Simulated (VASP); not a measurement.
```xyz
1
Lattice="0.0000 2.0706 2.0706 2.0706 0.0000 2.0706 2.0706 2.0706 0.0000" Properties=species:S:1:pos:R:3 pbc="T T T"
Ag     0.0000     0.0000     0.0000
```

Level of theory: PBE GGA, VASP's PBE PAW potentials (set 64) (plane waves; VASP). Settings: 480 eV cut-off, 18×18×18 Γ-centred mesh, first-order Methfessel-Paxton smearing of 0.10 eV, potentials Ag.

Stress in GPa, positive for a compressed cell; the cube axes lie along x, y and z, and the ions stay on their sites.

| strain | σxx | σyy | σzz |
|---|---|---|---|
| none | 0.36 | 0.36 | 0.36 |
| εzz = +0.5 % | -0.03 | -0.03 | -0.22 |
| εzz = -0.5 % | 0.78 | 0.78 | 0.95 |
| εzz = +1.0 % | -0.41 | -0.41 | -0.80 |
| εzz = -1.0 % | 1.22 | 1.22 | 1.56 |
| εzz = +1.5 % | -0.76 | -0.76 | -1.35 |
| εzz = -1.5 % | 1.66 | 1.66 | 2.20 |
| εzz = +2.0 % | -1.11 | -1.11 | -1.86 |
| εzz = -2.0 % | 2.12 | 2.12 | 2.87 |

Task: Fit C11 and C12 to these rows, and predict the stress for εzz = +3.0 %.

Result: Least squares on Δσ_i = −C11 ε_i − C12 (ε_j + ε_k) over all components shown gives C11 = 118 GPa and C12 = 81 GPa, and so σxx, σyy, σzz = -2.07, -2.07, -3.19 GPa. The run gave -1.76, -1.76, -2.85 GPa; the difference holds the non-linear terms and numerical noise.

Left out are shears, moved atoms, failed runs and, from the fit, strains over 2.5 %.

The compound is Ag in the fcc structure.
